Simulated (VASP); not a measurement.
# VClO (P1) in VASP: single point with PBE+U

Aim: the single point of VClO with PBE+U.

Everything below comes from runs of VASP 6.6.1. Logs are shortened: lines on timing, memory, paths and dates and some standing lists are left out, and cuts for length are marked.

## 1. The crystal as given

The typed cell holds 6 atoms: a = 3.772 Å, b = 3.301 Å, c = 8.013 Å, α = 90.82°, β = 89.64°, γ = 91.69°.

The cell was built by a generator and needn't be a form met in nature.

## 2. Single point, PBE+U, collinear spin, twin_end start

The input, INCAR:

```
SYSTEM = VClO
PREC = Accurate ; ENCUT = 520
EDIFF = 1E-6 ; ISMEAR = -1
SIGMA = 0.1 ; LREAL = .False.
LASPH = .True. ; NELM = 150
ALGO = Normal ; ISIF = 2
LWAVE = .False. ; LCHARG = .False.
ISPIN = 2 ; MAGMOM = 1.76 1.53 -0.01 -0.01 -0.03 -0.01
LORBIT = 11 ; LMAXMIX = 4
LDAU = .True. ; LDAUTYPE = 2
LDAUL = 2 -1 -1 ; LDAUU = 1.19 0 0
LDAUJ = 0 0 0 ; LDAUPRINT = 1
GGA = PE ; NBANDS = 39
```

The input, KPOINTS:

```
Automatic mesh
0
Gamma
  5 6 3
  0.5 0.5 0
```

The input, POSCAR:

```
VClO
1.0
    3.7718750000     -0.0555160000      0.0118480000
   -0.0484660000      3.3009380000     -0.0238140000
    0.0247920000     -0.0570820000      8.0122760000
V Cl O
2 2 2
Direct
    0.0261030000      0.4794480000      0.1263710000
    0.4872940000      0.9802920000      0.8943620000
    0.9803000000      0.0472920000      0.3273700000
    0.4719660000      0.5110510000      0.6886140000
    0.9890990000      0.0081110000      0.9370910000
    0.5261610000      0.4752550000      0.0553720000
```

Potentials or basis: VASP PAW PBE potentials, release 64 (V_sv, Cl, O).

Started as:

```bash
cat potpaw_PBE.64/V_sv/POTCAR potpaw_PBE.64/Cl/POTCAR potpaw_PBE.64/O/POTCAR > POTCAR
mpirun -np 1 vasp_std > vasp.out
```

OUTCAR:

```text
SYSTEM = VClO
   PREC = Accurate
   ENCUT = 520
   EDIFF = 1E-6
   ISMEAR = -1
   LREAL = .False.
   LASPH = .True.
   NELM = 150
   ISIF = 2
   ISPIN = 2
   LORBIT = 11
   GGA = PE

 ion  position               nearest neighbor table
   1  0.026  0.479  0.126-   6 1.97   6 1.97   5 2.16   3 2.17   5 2.34   3 2.46
   2  0.487  0.980  0.894-   5 1.91   5 1.93   6 2.07   6 2.13   4 2.25   4 2.43
   3  0.980  0.047  0.327-   1 2.17   1 2.46
   4  0.472  0.511  0.689-   2 2.25   2 2.43
   5  0.989  0.008  0.937-   2 1.91   2 1.93   1 2.16   1 2.34
   6  0.526  0.475  0.055-   1 1.97   1 1.97   2 2.07   2 2.13

  LATTYP: Found a triclinic cell.
 ALAT       =     3.3013796721
 B/A-ratio  =     1.4961319844
 C/A-ratio  =     2.4270209681
 COS(alpha) =     0.0047710288
 COS(beta)  =     0.0143817039
 COS(gamma) =     0.6459240573

  Lattice vectors:

 A1 = (  -0.0484660000,   3.3009380000,  -0.0238140000)
 A2 = (   3.7234090000,   3.2454220000,  -0.0119660000)
 A3 = (  -0.0247920000,   0.0570820000,  -8.0122760000)

Analysis of symmetry for initial positions (statically):
=====================================================================
 Subroutine PRICEL returns:
 Original cell was already a primitive cell.

 Routine SETGRP: Setting up the symmetry group for a
 triclinic supercell.

 Subroutine GETGRP returns: Found  1 space group operations
 (whereof  1 operations were pure point group operations)
 out of a pool of  2 trial point group operations.

The static configuration has the point symmetry C_1 .

Analysis of symmetry for dynamics (positions and initial velocities):
=====================================================================
 Subroutine PRICEL returns:
 Original cell was already a primitive cell.

 Routine SETGRP: Setting up the symmetry group for a
 triclinic supercell.

 Subroutine GETGRP returns: Found  1 space group operations
 (whereof  1 operations were pure point group operations)
 out of a pool of  2 trial point group operations.

The dynamic configuration has the point symmetry C_1 .

Analysis of structural, dynamic, and magnetic symmetry:
=====================================================================
 Subroutine PRICEL returns:
 Original cell was already a primitive cell.

 Routine SETGRP: Setting up the symmetry group for a
 triclinic supercell.

 Subroutine GETGRP returns: Found  1 space group operations
 (whereof  1 operations were pure point group operations)
 out of a pool of  2 trial point group operations.

The overall configuration has the point symmetry C_1 .

 Subroutine INISYM returns: Found  1 space group operations
 (whereof  1 operations are pure point group operations),
 and found     1 'primitive' translations

----------------------------------------------------------------------------------------

                                     Primitive cell

  volume of cell :      99.7311

  direct lattice vectors                    reciprocal lattice vectors
     3.771875000 -0.055516000  0.011848000     0.265179845  0.003887782 -0.000792835
    -0.048466000  3.300938000 -0.023814000     0.004453309  0.303025054  0.002145067
     0.024792000 -0.057082000  8.012276000    -0.000378894  0.000894899  0.124816029
[... 157 lines left out ...]
  o =  0.0868  v =  0.0000  0.0000  0.0000  0.0000  0.0000  0.2711  0.0763  0.0055 -0.9593  0.0184      0.0000  0.0000  0.0000  0.0000  0.0000  0.0000  0.0000  0.0000  0.0000  0.0000
  o =  0.1565  v =  0.0000  0.0000  0.0000  0.0000  0.0000  0.0501 -0.8904 -0.1270 -0.0491  0.4315      0.0000  0.0000  0.0000  0.0000  0.0000  0.0000  0.0000  0.0000  0.0000  0.0000
  o =  0.1963  v =  0.0000  0.0000  0.0000  0.0000  0.0000 -0.0560  0.4353 -0.4547  0.0311  0.7744      0.0000  0.0000  0.0000  0.0000  0.0000  0.0000  0.0000  0.0000  0.0000  0.0000
  o =  0.2082  v =  0.0613 -0.9176 -0.0995 -0.0283  0.3788  0.0000  0.0000  0.0000  0.0000  0.0000      0.0000  0.0000  0.0000  0.0000  0.0000  0.0000  0.0000  0.0000  0.0000  0.0000
  o =  0.2551  v = -0.0645  0.3800 -0.4035  0.0469  0.8285  0.0000  0.0000  0.0000  0.0000  0.0000      0.0000  0.0000  0.0000  0.0000  0.0000  0.0000  0.0000  0.0000  0.0000  0.0000
  o =  0.3108  v =  0.2472  0.0591 -0.0700 -0.9645  0.0126  0.0000  0.0000  0.0000  0.0000  0.0000      0.0000  0.0000  0.0000  0.0000  0.0000  0.0000  0.0000  0.0000  0.0000  0.0000
  o =  0.8503  v = -0.9585 -0.0765 -0.1012 -0.2440 -0.0751  0.0000  0.0000  0.0000  0.0000  0.0000      0.0000  0.0000  0.0000  0.0000  0.0000  0.0000  0.0000  0.0000  0.0000  0.0000
  o =  0.8769  v =  0.1106 -0.0648 -0.9012  0.0845 -0.4053  0.0000  0.0000  0.0000  0.0000  0.0000      0.0000  0.0000  0.0000  0.0000  0.0000  0.0000  0.0000  0.0000  0.0000  0.0000

atom =   2  type =  1  l = 2

 onsite density matrix

spin component  1

  0.6064 -0.0059 -0.0003 -0.1963  0.0028
 -0.0059  0.2428 -0.0067  0.0119 -0.0232
 -0.0003 -0.0067  0.7853  0.0168  0.2248
 -0.1963  0.0119  0.0168  0.3430  0.0019
  0.0028 -0.0232  0.2248  0.0019  0.3853

spin component  2

  0.0718  0.0050  0.0022  0.0110 -0.0029
  0.0050  0.1862  0.0133 -0.0007 -0.0139
  0.0022  0.0133  0.0849 -0.0003 -0.0754
  0.0110 -0.0007 -0.0003  0.0857 -0.0032
 -0.0029 -0.0139 -0.0754 -0.0032  0.1936

 occupancies and eigenvectors

  o =  0.0459  v =  0.0000  0.0000  0.0000  0.0000  0.0000 -0.0394 -0.0379  0.8892  0.0542  0.4511      0.0000  0.0000  0.0000  0.0000  0.0000  0.0000  0.0000  0.0000  0.0000  0.0000
  o =  0.0657  v =  0.0000  0.0000  0.0000  0.0000  0.0000  0.8773 -0.0408  0.0493 -0.4745  0.0330      0.0000  0.0000  0.0000  0.0000  0.0000  0.0000  0.0000  0.0000  0.0000  0.0000
  o =  0.0917  v =  0.0000  0.0000  0.0000  0.0000  0.0000  0.4763 -0.0121 -0.0386  0.8783  0.0111      0.0000  0.0000  0.0000  0.0000  0.0000  0.0000  0.0000  0.0000  0.0000  0.0000
  o =  0.1800  v =  0.0000  0.0000  0.0000  0.0000  0.0000  0.0313  0.9412 -0.1175 -0.0132  0.3149      0.0000  0.0000  0.0000  0.0000  0.0000  0.0000  0.0000  0.0000  0.0000  0.0000
  o =  0.2299  v = -0.2912  0.7332 -0.0554 -0.5777  0.2019  0.0000  0.0000  0.0000  0.0000  0.0000      0.0000  0.0000  0.0000  0.0000  0.0000  0.0000  0.0000  0.0000  0.0000  0.0000
  o =  0.2388  v =  0.0000  0.0000  0.0000  0.0000  0.0000 -0.0316 -0.3330 -0.4378 -0.0173  0.8344      0.0000  0.0000  0.0000  0.0000  0.0000  0.0000  0.0000  0.0000  0.0000  0.0000
  o =  0.2428  v =  0.3637  0.5764 -0.1316  0.6607  0.2857  0.0000  0.0000  0.0000  0.0000  0.0000      0.0000  0.0000  0.0000  0.0000  0.0000  0.0000  0.0000  0.0000  0.0000  0.0000
  o =  0.2918  v =  0.0701  0.3591  0.3857  0.0891 -0.8423  0.0000  0.0000  0.0000  0.0000  0.0000      0.0000  0.0000  0.0000  0.0000  0.0000  0.0000  0.0000  0.0000  0.0000  0.0000
  o =  0.7112  v = -0.8818  0.0248 -0.0283  0.4695 -0.0261  0.0000  0.0000  0.0000  0.0000  0.0000      0.0000  0.0000  0.0000  0.0000  0.0000  0.0000  0.0000  0.0000  0.0000  0.0000
  o =  0.8871  v =  0.0222  0.0234 -0.9111 -0.0371 -0.4093  0.0000  0.0000  0.0000  0.0000  0.0000      0.0000  0.0000  0.0000  0.0000  0.0000  0.0000  0.0000  0.0000  0.0000  0.0000

 number of electron      52.0000012 magnetization       3.9999705

 Free energy of the ion-electron system (eV)
  ---------------------------------------------------
  ext. energy  EPLUGINS =         0.00000000
  ---------------------------------------------------
  free energy    TOTEN  =       -40.34783274 eV

  energy without entropy =      -40.27589357  energy(sigma->0) =      -40.31186315

 E-fermi :   4.6342     XC(G=0):  -9.6334

 val. band max:        4.5460168214   @ k =  -0.3000   0.0833   0.3333
 cond. band min:       4.6370679750   @ k =   0.5000   0.2500   0.0000
 fundamental gap:      0.0910511536
 Fermi energy:         4.6341583515

 spin component 1

 k-point     1 :       0.1000    0.0833   -0.0000
  band No.  band energies     occupation
      1     -61.3001      1.00000
      2     -61.0839      1.00000
      3     -35.2774      1.00000
      4     -35.2030      1.00000
      5     -35.0703      1.00000
      6     -34.9917      1.00000
[... 1961 lines left out ...]
     37      12.5103      0.00000
     38      13.1159      0.00000

 [... further k-points ...]

 [bands above 38 left out]

------------------------ aborting loop because EDIFF is reached ----------------------------------------

  FORCE on cell =-STRESS in cart. coord.  units (eV):
  Direction    XX          YY          ZZ          XY          YZ          ZX
  --------------------------------------------------------------------------------------
  -------------------------------------------------------------------------------------
  Total        2.5393902      3.6691253      3.4528785      0.7027566     -0.6979626     -1.1243175
  in kB       40.7952482     58.9444196     55.4704182     11.2897691    -11.2127547    -18.0621363
  external PRESSURE =      51.7366953 kB  Pullay stress =       0.0000000 kB

 VOLUME and BASIS-vectors are now :
 -----------------------------------------------------------------------------
  energy-cutoff  :      520.00
  volume of cell :       99.73
      direct lattice vectors                 reciprocal lattice vectors
     3.771875000 -0.055516000  0.011848000     0.265179845  0.003887782 -0.000792835
    -0.048466000  3.300938000 -0.023814000     0.004453309  0.303025054  0.002145067
     0.024792000 -0.057082000  8.012276000    -0.000378894  0.000894899  0.124816029

 POSITION                                       TOTAL-FORCE (eV/Angst)
 -----------------------------------------------------------------------------------
      0.07835      1.57397      1.00141        -0.294906      1.397202     -1.442082
      1.81267      3.15778      7.14830         0.149610      0.643093      0.213136
      3.70339      0.08300      2.63347         0.087359     -1.401831      1.127290
      1.77250      1.62144      5.51079         0.111964     -0.647105     -0.776568
      3.75360     -0.08163      7.51976         0.684747     -0.432383      0.854523
      1.96295      1.53642      0.43857        -0.738774      0.441024      0.023702
 -----------------------------------------------------------------------------------
    total drift:                                0.001843     -0.000105      0.000750

  FREE ENERGIE OF THE ION-ELECTRON SYSTEM (eV)
  ---------------------------------------------------
  free  energy   TOTEN  =       -40.3478327394 eV

  energy  without entropy=      -40.2758935697  energy(sigma->0) =      -40.31186315

 total charge

# of ion       s       p       d       tot
------------------------------------------
    1        2.218   6.203   3.001  11.422
    2        2.235   6.243   2.955  11.434
    3        1.605   3.565   0.000   5.170
    4        1.603   3.562   0.000   5.166
    5        1.564   3.486   0.000   5.050
    6        1.560   3.503   0.000   5.063
--------------------------------------------------
tot         10.785  26.563   5.957  43.305

 magnetization (x)

# of ion       s       p       d       tot
------------------------------------------
    1        0.019   0.015   1.966   2.000
    2        0.019   0.016   1.735   1.770
    3       -0.001  -0.022   0.000  -0.023
    4       -0.000  -0.019   0.000  -0.019
    5       -0.002  -0.032   0.000  -0.034
    6       -0.002  -0.017   0.000  -0.019
--------------------------------------------------
tot          0.032  -0.059   3.702   3.676
```

Wall time 3.3 min (1 thread of Intel Xeon 6975P-C (Granite Rapids), shared host); peak memory 0.41 GiB.

What came out:

```yaml
Free_energy: -40.3478 eV
Pressure: 5.2 GPa
Largest_force: 2.029 eV/Å
Band_gap_on_the_k_mesh: none (metal or under the smearing width)
Net_moment: 4.00 μB per cell
Site_moments: V +2.00, +1.77; Cl -0.02; O -0.03, -0.02 μB
Valence_electrons_inside_the_program's_atomic_spheres: V 11.42, 11.43; Cl 5.17; O 5.05, 5.06
```

Forces in eV/Å, atoms in the order of the input:
```
V   -0.295  1.397 -1.442
V    0.150  0.643  0.213
Cl   0.087 -1.402  1.127
Cl   0.112 -0.647 -0.777
O    0.685 -0.432  0.855
O   -0.739  0.441  0.024
```

Eigenvalues of the final occupation matrices:
```
    site  spin  trace               eigenvalues
site 1 d     1   2.50  0.21 0.26 0.31 0.85 0.88
site 1 d     2   0.53  0.04 0.05 0.09 0.16 0.20
site 2 d     1   2.36  0.23 0.24 0.29 0.71 0.89
site 2 d     2   0.62  0.05 0.07 0.09 0.18 0.24
```

Caveat: forces of over 1 eV/Å show positions far from the minimum, so gaps and moduli don't describe the material at rest. The state reached can hang on the start; a lower one may exist.
